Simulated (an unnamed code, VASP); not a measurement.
# SnTeS: VASP beside the unnamed code, part 2 of 2

Aim: how closely do two programs agree when they are given the same cell, functional and k mesh? The cell is taken from a series of runs on this material, whose earlier steps may have relaxed, scaled, displaced or heated it; both programs get it as it stands.

VASP 6.6.1 and the unnamed code.

So far: Starting point; VASP: zone-centre phonons, PBE, pair 1.

**3. The unnamed code: zone-centre phonons, PBE, pair 1**

Level of this step: the unnamed code beside VASP: Kohn-Sham DFT, plane waves, PBE (unnamed code).

The unnamed code runs on its PAW soft_1 files.

The same cell, functional, mesh and smearing now go to the unnamed code, which takes its cutoff from its data sets.

The input, input.yaml:

```yaml
crystal:
  lattice:
    - [4.011943979, 0.0, 0.0]
    - [-2.0059719895, 3.3732479654, 0.0]
    - [0.0, 0.0, 30.0]
  atoms:
    - { symbol: Sn, position: [0.0022014789, 0.0044029578, 0.337225334] }
    - { symbol: S, position: [0.3345186853, 0.6690373705, 0.3841307584] }
    - { symbol: Te, position: [0.6632798358, 0.3265596717, 0.2753105741] }
  periodic: [true, true, false]
kpoints:
  mp_grid: { grid: [12, 12, 1] }
hamiltonian:
  xc: pbe
  pseudopotentials: { kind: paw, paw: { folder: soft_1 } }
scf:
  occupations: { method: methfessel_paxton, width: 0.2 }
output:
  eigenvalues: true
phonons:
  method: dfpt
```

The run is started by

```
$ dft run input.yaml --threads 8 --pin off --max-ram 16384MiB --backend cpu --events-out ev --progress --plain --runs-dir out
```

Numbers of over 12 decimals in the logs are rounded to 6 here.

The log of the run:

```text
zone centre: on kpoints.mp_grid the ground state, and the responses unless they are solved on pairs of k-points, stand on 43 of the mesh's 144 k-points, reduced under 2 symmetry operations, with k and −k counted as one. Each operation leaves every solved displacement unchanged or reverses it
Engine: dft, aarch64-unknown-linux-gnu
Pseudopotentials: kind: paw
Pseudopotential: Sn, paw, valence charge 14, recommended cutoff 420 eV (normal), soft_1/Sn.paw
Pseudopotential: S, paw, valence charge 6, recommended cutoff 420 eV (normal), soft_1/S.paw
Pseudopotential: Te, paw, valence charge 16, recommended cutoff 420 eV (normal), soft_1/Te.paw
Functional definition: PBE
  parameter kappa = 0.804
  parameter beta = 0.066725
  exchange = pbe_x(kappa = kappa, mu = beta*pi^2/3)
  correlation = pbe_c(beta = beta)
Crystal: 3 atoms, lattice volume = 405.998 Å³
Basis set: ecut = 420 eV, 8029 PW (Γ), exchange–correlation on 54×54×432 points (8 copies of the dense FFT grid, shifted against one another)
Bands: 22, of which v1, the nominal top of the filled ones, is band 18 counted from 1 (17 counted from 0)
Symmetry: 2 space group operations
k-points: 43 of 144 (time reversal used)
Non-local potential: Sn, projectors of the file, l = 0: 2, l = 1: 2, l = 2: 2, l = 3: 1
Non-local potential: S, projectors of the file, l = 0: 2, l = 1: 2, l = 2: 1
Non-local potential: Te, projectors of the file, l = 0: 2, l = 1: 2, l = 2: 2, l = 3: 1
PAW form: soft (Blöchl's): semilocal exchange-correlation on the pseudo side does not see the compensation charge
PAW one-centre angular grid: Sn, 590 points (default); XC on 64 Gauss nodes
PAW one-centre angular grid: S, 110 points (default); XC on 64 Gauss nodes
PAW one-centre angular grid: Te, 590 points (default); XC on 64 Gauss nodes
Initial density: superposition of atomic densities (neutral atoms: chi_scale 0, normalization atom)
Initial wavefunctions: pseudopotential atomic-orbital guess
Functional: x = pbe(κ = 0.804, μ = 0.219515), c = pbe(β = 0.066725)
SCF iter   1: F=—  HF=-13907.183735 eV  |F-HF|=—  |Δ(HF+E_count)|=         —  Δρ=1.38e-2  dr2=1.71e0  ethr=3.10e-3  ⟨swp⟩=14.2  Hψ=7747  notcnv=0
preconditioner: auto → LDOS  [metal: Δε(μ)=0.078 eV  Ē_g=8.750 eV  σ=0.200 eV  W_gap=0.32  n_scr=16 (ndim 8)  ℏωp=7.4 eV  f_vac=0.755  D(μ)=1.15/eV (n_scr^D=6)  β→1.0]
SCF iter   2: F=—  HF=-13907.000333 eV  |F-HF|=—  |Δ(HF+E_count)|=   1.83e-1  S|Δr|=    0.00e0  Δρ=9.57e-3  dr2=1.32e0  ethr=3.10e-3  ⟨swp⟩=4.7  Hψ=2521  notcnv=0
SCF iter   3: F=—  HF=-13906.829121 eV  |F-HF|=—  |Δ(HF+E_count)|=   1.71e-1  S|Δr|=    0.00e0  Δρ=1.46e-3  dr2=4.60e-2  ethr=3.10e-3  ⟨swp⟩=3.2  Hψ=1573  notcnv=0
SCF iter   4: F=—  HF=-13906.830170 eV  |F-HF|=—  |Δ(HF+E_count)|=   1.05e-3  S|Δr|=    0.00e0  Δρ=7.50e-4  dr2=4.00e-3  ethr=1.28e-4  ⟨swp⟩=2.4  Hψ=1737  notcnv=0
SCF iter   5: F=—  HF=-13906.829061 eV  |F-HF|=—  |Δ(HF+E_count)|=   1.11e-3  S|Δr|=    0.00e0  Δρ=1.40e-4  dr2=9.32e-5  ethr=1.11e-5  ⟨swp⟩=2.8  Hψ=1712  notcnv=0
SCF iter   6: F=—  HF=-13906.829132 eV  |F-HF|=—  |Δ(HF+E_count)|=   7.13e-5  S|Δr|=    0.00e0  Δρ=3.78e-5  dr2=1.16e-5  ethr=2.59e-7  ⟨swp⟩=3.5  Hψ=1987  notcnv=0
SCF iter   7: F=—  HF=-13906.829139 eV  |F-HF|=—  |Δ(HF+E_count)|=   7.06e-6  S|Δr|=    0.00e0  Δρ=9.74e-6  dr2=5.70e-7  ethr=3.21e-8  ⟨swp⟩=3.5  Hψ=1935  notcnv=0
SCF iter   8: F=—  HF=-13906.829187 eV  |F-HF|=—  |Δ(HF+E_count)|=   4.80e-5  S|Δr|=    0.00e0  Δρ=2.75e-6  dr2=5.01e-8  ethr=1.58e-9  ⟨swp⟩=3.3  Hψ=2032  notcnv=0
SCF iter   9: F=—  HF=-13906.829187 eV  |F-HF|=—  |Δ(HF+E_count)|=   8.12e-8  S|Δr|=    0.00e0  Δρ=9.56e-7  dr2=4.67e-9  ethr=1.39e-10  ⟨swp⟩=3.6  Hψ=2111  notcnv=0
SCF iter  10: F=—  HF=-13906.829188 eV  |F-HF|=—  |Δ(HF+E_count)|=   2.29e-8  S|Δr|=    0.00e0  Δρ=3.47e-7  dr2=6.35e-10  ethr=1.30e-11  ⟨swp⟩=2.9  Hψ=1904  notcnv=0
SCF iter  11: F=—  HF=-13906.829188 eV  |F-HF|=—  |Δ(HF+E_count)|=   5.30e-9  S|Δr|=    0.00e0  Δρ=7.91e-8  dr2=2.08e-11  ethr=1.76e-12  ⟨swp⟩=3.7  Hψ=2246  notcnv=0
SCF iter  12: F=-13906.829188 eV  HF=-13906.829188 eV  |F-HF|=6.00e-11  |Δ(HF+E_count)|=   1.10e-9  S|Δr|=    0.00e0  Δρ=1.79e-8  dr2=1.28e-12  ethr=1.00e-12  ⟨swp⟩=13.8  Hψ=7116  notcnv=0
SCF 1 converged in 12 iterations: F = -13906.829188 eV  dr2 = 1.28e-12
  greatest PAW one-centre occupation: 0.998 electrons in one spin orbital (limit 2), on the Te atom at site 2 (counted from 0), in its partial waves of l = 2
DFPT response loops at Γ: preconditioner auto → none (partly filled bands, converged f_vac=0.760); β = 0.50; Broyden in place of MSR1
SCF converged after 12 iterations
Stability not checked: this state was not tested for a lower state beside it, because cold or Methfessel-Paxton smearing, or corrected tetrahedra, fill the levels in a way that the test cannot read (fill_not_monotonic; see scf.lower_state_search)
Free energy (F): -13906.829188 eV
Harris-Foulkes:  -13906.829188 eV  (|F-HF|=6.00e-11)
Internal energy: -13906.828321 eV  (E = F + TS)
E sigma→0 (E₀):  -13906.828971 eV
Entropy (-TS):   -0.000867 eV (-0.289 meV/atom)
Fermi energy:    -5.348338 eV
Step filling:    the computed levels leave a gap of 0.0245 eV = 0.1 smearing widths at the electron count; against every level under it full and every level over it empty, smearing changes F+E_penalty+E_count by -0.470 meV and its σ→0 estimate by -0.253 meV
--- Per-component energies (eV) ---
  E_band       = -856.285474
  E_kinetic    = 443.012753
  E_local      = -54550.588685  (includes V_loc(G=0)·N_el)
  E_nonlocal   = 245.229930
  E_hartree    = 26999.627997
  E_xc         = -334.879160
  E_vxc        = -261.805122  (∫ρ·V_xc dr)
  E_paw        = -9650.710563  (= ΣΔE_a)
  E_vpaw       = -731.390684  (= ΣTr[D̂ρ^β])
  E_aug_tail   = 0.000387  (compensation charges beyond the density's cutoff)
  E_ewald      = 22941.479021
  E_smearing   = -0.000867  (= −TS)
  E_closure    = -0.000000  (closes the sum)
  Σ components = -13906.829188   (vs F -13906.829188, Δ=0.00e0)
--- Band table (eV; the first three rows and the last of 43) ---
  k-point 0: bands = [... 14 lower, -7.1672, -6.9845, -5.3397, -5.1414, -4.9079, -2.5548, -1.8373, -1.6293]
  k-point 1: bands = [... 14 lower, -7.3049, -6.9843, -5.7318, -5.4097, -4.5723, -2.3374, -1.6826, -1.6013]
  k-point 2: bands = [... 14 lower, -7.5789, -6.9372, -6.6792, -5.5871, -4.2841, -2.4305, -1.3262, -1.0622]
  k-point 42: bands = [... 14 lower, -9.0717, -8.2847, -7.0946, -6.3871, -4.3742, -1.4953, -0.7801, -0.3673]
--- Phonons (Γ-DFPT): 9 representative perturbations + reference, on 43 of 144 k-points (Σ response iterations 39) ---
  k mesh reduced under 2 symmetry operations, with k and −k counted as one. Each operation leaves every solved displacement unchanged or reverses it
  ASR residual: 3.463e-5 → 0.000e0 eV/Å²; symmetrization residual: 1.413e-5 eV/Å²
  ASR residual per site (eV/Å²): 2.56e-5 2.04e-5 3.46e-5
  Γ frequencies (cm⁻¹): 0.00 0.00 0.00 80.65 89.08 136.86 139.73 155.31 276.24
  non-analytic LO–TO correction: not included (Born effective charges unavailable; polar crystals: no LO–TO splitting at Γ)
```

Run time: 2.1 min. Hardware: 8 threads of Arm Neoverse N1, shared host; peak memory 1.9 GiB.

**4. Side by side**

Known differences besides the potentials themselves: the unnamed code cuts the interaction across the vacuum, VASP repeats the sheet without a dipole correction; the data sets hold 36 valence electrons in the unnamed code (on its PAW soft_1 files) and 26 in VASP; the cutoff is 420 eV in the unnamed code and 500 eV in VASP. Total energies have different zeros and are not compared.

The two programs side by side:

| quantity | unnamed code | VASP | difference |
| --- | --- | --- | --- |
| optical mode 1 (cm⁻¹) | 80.7 | 80.7 | -0.04 % |
| optical mode 2 (cm⁻¹) | 89.1 | 89.1 | -0.01 % |
| optical mode 3 (cm⁻¹) | 136.9 | 137.3 | -0.29 % |
| optical mode 4 (cm⁻¹) | 139.7 | 138.1 | +1.18 % |
| optical mode 5 (cm⁻¹) | 155.3 | 153.5 | +1.15 % |
| optical mode 6 (cm⁻¹) | 276.2 | 276.5 | -0.10 % |

Modes are paired by rising frequency, not by their patterns, so a pair may set unlike modes beside each other; they are those without the splitting of longitudinal modes. Where the cell holds vacuum, a pressure given here is an average over it and none of the material.

**5. The unnamed code: zone-centre phonons, PBE, pair 2**

Second derivatives magnify differences that forces hide, and they need a tight electronic threshold.

The cell is taken from a series of runs on this material, whose earlier steps may have relaxed, scaled, displaced or heated it; both programs get it as it stands.

input.yaml, the sections that differ from step 3:

```yaml
crystal:
  lattice:
    - [3.8950912418, 0.0, 0.0]
    - [-1.9475456209, 3.4744454045, 0.0]
    - [0.0, 0.0, 30.0]
  atoms:
    - { symbol: Sn, position: [-0.0029329661, -0.0058659322, 0.3372194035] }
    - { symbol: S, position: [0.3333040159, 0.6666080318, 0.3841357584] }
    - { symbol: Te, position: [0.6696289502, 0.3392579004, 0.2753115048] }
  periodic: [true, true, false]
# kpoints, hamiltonian, scf, output, phonons: as in step 3
```

The log of the run:

```text
[...]
Crystal: 3 atoms, lattice volume = 405.998 Å³
Basis set: ecut = 420 eV, 8005 PW (Γ), exchange–correlation on 54×54×432 points (8 copies of the dense FFT grid, shifted against one another)
Bands: 22, of which v1, the nominal top of the filled ones, is band 18 counted from 1 (17 counted from 0)
Symmetry: 2 space group operations
k-points: 43 of 144 (time reversal used)
[...]
k-point 2: bands = [... 14 lower, -7.4546, -7.0416, -6.6974, -5.3229, -4.2495, -2.3165, -1.1881, -1.1491]
  k-point 42: bands = [... 14 lower, -9.1304, -8.1857, -7.0950, -6.4227, -4.5122, -1.5451, -0.8631, -0.5411]
  ° read free of the cell's end (the report's vacuum.weakly_bound_levels)
[...]
ASR residual: 3.013e-5 → 0.000e0 eV/Å²; symmetrization residual: 1.212e-5 eV/Å²
  ASR residual per site (eV/Å²): 1.62e-5 2.05e-5 3.01e-5
  Γ frequencies (cm⁻¹): 0.00 0.00 0.00 78.44 91.14 135.16 140.02 157.09 276.23
[...]
[key lines of the parts left out:]
SCF converged after 12 iterations
Free energy (F): -13906.829482 eV
Fermi energy:    -5.347335 eV
```

Wall time 2.1 min (8 threads of Arm Neoverse N1, shared host); peak memory 1.9 GiB.

**6. VASP: zone-centre phonons, PBE, pair 2**

The same cell, functional, mesh and smearing now go to VASP, with its own data sets.

The input, INCAR:

```
SYSTEM = SnTeS
PREC = Accurate
ENCUT = 500
EDIFF = 1E-08
NELM = 120
ISMEAR = 1
SIGMA = 0.2
LREAL = .FALSE.
ALGO = Normal
GGA = PE
NBANDS = 19
LORBIT = 11
LWAVE = .FALSE.
LCHARG = .FALSE.
ISIF = 2
IBRION = 8
LASPH = .TRUE.
GGA_COMPAT = .FALSE.
NELMDL = -8
KPAR = 2
```

The input, POSCAR:

```
SnTeS
1.0
    3.8950912418      0.0000000000      0.0000000000
   -1.9475456209      3.4744454045      0.0000000000
    0.0000000000      0.0000000000     30.0000000000
Sn S Te
1 1 1
Direct
    0.9970670339      0.9941340678      0.3372194035
    0.3333040159      0.6666080318      0.3841357584
    0.6696289502      0.3392579004      0.2753115048
```

The input, KPOINTS:

```
Automatic mesh
0
Gamma
12 12 1
0 0 0
```

The projector-augmented-wave data sets are Sn_d, S and Te (PBE family, release 64).

The run is started by

```
$ mpirun -np 2 vasp_std
```

The log of the run:

```text
[... set-up lines as in an earlier step ...]
 entering main loop
       N       E                     dE             d eps       ncg     rms          rms(c)
DAV:   1     0.168112091102E+03    0.16811E+03   -0.10095E+04  1978   0.977E+02
DAV:   2     0.817158310772E+01   -0.15994E+03   -0.15645E+03  2174   0.211E+02
DAV:   3    -0.112940678639E+02   -0.19466E+02   -0.19373E+02  2181   0.834E+01
DAV:   4    -0.118575021443E+02   -0.56343E+00   -0.56207E+00  2266   0.172E+01
[...]
DAV:  32    -0.115212230250E+02   -0.17234E-07    0.34522E-10  1668   0.280E-05    0.225E-05
DAV:  33    -0.115212230358E+02   -0.10741E-07    0.35291E-10  1603   0.298E-05    0.842E-06
DAV:  34    -0.115212230386E+02   -0.27630E-08    0.40938E-10  1400   0.128E-05
   1 F= -.11521223E+02 E0= -.11520841E+02  d E =-.114571E-02
 Linear response reoptimize wavefunctions to high precision
DAV:   1    -0.115212230408E+02   -0.22546E-08    0.41190E-10  1426   0.893E-06
DAV:   2    -0.115212230409E+02   -0.47294E-10    0.40569E-10  1219   0.387E-06
 Linear response DOF=           9
 Linear response progress:
[...]
RMM:   9    -0.435914081229E-01   -0.36860E-06    0.20080E-07  3366   0.208E-04    0.285E-05
RMM:  10    -0.435913950065E-01    0.13116E-07    0.71334E-08  3475   0.648E-05    0.130E-05
RMM:  11    -0.435914008376E-01   -0.58311E-08   -0.37453E-08  3507   0.283E-05    0.592E-06
 first order change of Fermi-energy   0.84051E-01
 force on displaced ion       3 direction 2 :   0.000  -2.131  -0.093
 Linear response progress:
  Degree of freedom:   9/  9
       N       E                     dE             d eps       ncg     rms          rms(c)
RMM:   1    -0.763139614859E-01   -0.76314E-01    0.40984E-02  3723   0.100E+00
RMM:   2    -0.758761292832E-01    0.43783E-03   -0.18985E-03  3082   0.218E-01    0.923E-02
RMM:   3    -0.757723378891E-01    0.10379E-03   -0.17825E-04  3058   0.744E-02    0.618E-02
RMM:   4    -0.758731438453E-01   -0.10081E-03   -0.51459E-05  2956   0.375E-02    0.316E-02
[...]
RMM:  15    -0.758572521511E-01   -0.48623E-07   -0.89216E-08  3367   0.670E-05    0.733E-06
RMM:  16    -0.758572667350E-01   -0.14584E-07    0.39411E-08  3359   0.344E-05    0.492E-06
RMM:  17    -0.758572669017E-01   -0.16666E-09   -0.39149E-08  3279   0.341E-05    0.317E-06
 first order change of Fermi-energy  -0.75889E+00
 force on displaced ion       3 direction 3 :   0.000  -0.093  -4.764
 Linear response finished
```

Parts of OUTCAR (step 6):

```text
  Total       -0.5664187     -0.8392113      0.0024159      0.0000000      0.0030317      0.0000000
  in kB       -2.2352382     -3.3117500      0.0095337      0.0000000      0.0119638      0.0000000
  external PRESSURE =      -1.8458182 kB  Pullay stress =       0.0000000 kB

 POSITION                                       TOTAL-FORCE (eV/Angst)
 -----------------------------------------------------------------------------------
      1.94755      3.45406     10.11658        -0.000000     -0.002733     -0.002308
     -0.00000      2.31609     11.52407         0.000000      0.002517      0.008182
      1.94755      1.17873      8.25935        -0.000000      0.000216     -0.005875
 -----------------------------------------------------------------------------------
    total drift:                               -0.000093     -0.000821     -0.000821

[... 1 part as in an earlier step ...]

[... 1 further part left out ...]
```

**7. Side by side**

What differs besides the data sets and the points named for the pairs above, as far as they apply: the data sets hold 36 valence electrons in the unnamed code (on its PAW soft_1 files) and 26 in VASP. Total energies have different zeros and are not compared.

Compared:

| quantity | unnamed code | VASP | difference |
| --- | --- | --- | --- |
| optical mode 1 (cm⁻¹) | 78.4 | 78.6 | -0.18 % |
| optical mode 2 (cm⁻¹) | 91.1 | 91.5 | -0.42 % |
| optical mode 3 (cm⁻¹) | 135.2 | 135.0 | +0.14 % |
| optical mode 4 (cm⁻¹) | 140.0 | 139.5 | +0.36 % |
| optical mode 5 (cm⁻¹) | 157.1 | 155.3 | +1.13 % |
| optical mode 6 (cm⁻¹) | 276.2 | 276.6 | -0.13 % |

Modes are paired by rising frequency, not by their patterns, so a pair may set unlike modes beside each other; they are those without the splitting of longitudinal modes. Where the cell holds vacuum, a pressure given here is an average over it and none of the material.

**8. Outcome**

| Property | Result |
| --- | --- |
| r.m.s. difference of the optical zone-centre modes, each program's sorted by frequency (zone-centre phonons, PBE, pair 1) | 1.0 cm⁻¹ |
| difference in optical mode 4 (zone-centre phonons, PBE, pair 1) | +1.2 % |
| r.m.s. difference of the optical zone-centre modes, each program's sorted by frequency (zone-centre phonons, PBE, pair 2) | 0.78 cm⁻¹ |
| difference in optical mode 5 (zone-centre phonons, PBE, pair 2) | +1.1 % |

What this shows: The r.m.s. difference of the optical zone-centre modes, each program's sorted by frequency is 1.0 cm⁻¹ (zone-centre phonons, PBE, pair 1). The data sets hold unlike numbers of valence electrons (36 in the unnamed code and 26 in VASP), so part of the differences may come from the potentials. Among the rows given in per cent, the largest difference of the zone-centre phonons, PBE, pair 1 pair is in optical mode 4, +1.2 %. Among the rows given in per cent, the largest difference of the zone-centre phonons, PBE, pair 2 pair is in optical mode 5, +1.1 %. Such differences can come from data sets, numerical settings and the points named under the comparisons, not from the functional's error against experiment.

[Lines on the potential files, build, host, timing and source positions are cut from VASP's logs without a mark.]

[Logs are printed without paths, hosts, clocks, repeated set-up lines and the standing remarks that a program may print on its own settings, such as how far it seeks lower states.]

[Hosts, paths, dates, database ids (printed as entryN), source tags and the programs' standing remarks are cut or masked in the printed files.]

[VASP runs that did not converge can be left out without a line of their own.]
